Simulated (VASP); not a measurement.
Data:

```
CELL_PARAMETERS angstrom
      6.01836     0.00000     0.00000
      0.00000     6.01836     0.00000
      0.00000     0.00000     6.01836
ATOMIC_POSITIONS crystal
  As 0.61700 0.88300 0.11700
  As 0.11700 0.61700 0.88300
  As 0.61700 0.61700 0.61700
  As 0.38300 0.38300 0.38300
  As 0.88300 0.11700 0.61700
  As 0.88300 0.38300 0.11700
  As 0.11700 0.88300 0.38300
  As 0.38300 0.11700 0.88300
  Pt 0.00000 0.50000 0.50000
  Pt 0.50000 0.00000 0.50000
  Pt 0.00000 0.00000 0.00000
  Pt 0.50000 0.50000 0.00000
```

These are PBE GGA, VASP's PBE PAW potentials (set 64) (plane waves; VASP) values and carry that method's errors. Numerical set-up: 300 eV cut-off, 4×4×4 Γ-centred mesh, Gaussian smearing of 0.010 eV, potentials As Pt.

At this cut-off the stress carries a Pulay error, which pulls relaxed volumes low.

Q: Give the stress tensor in GPa (positive for a compressed cell).

A: 
```
2.65  0.00  0.00
0.00  2.65  0.00
0.00  0.00  2.65
```
The pressure is its mean diagonal, 2.65 GPa.

The structure is a typed PtAs2 crystal. The cell was not relaxed at this level.
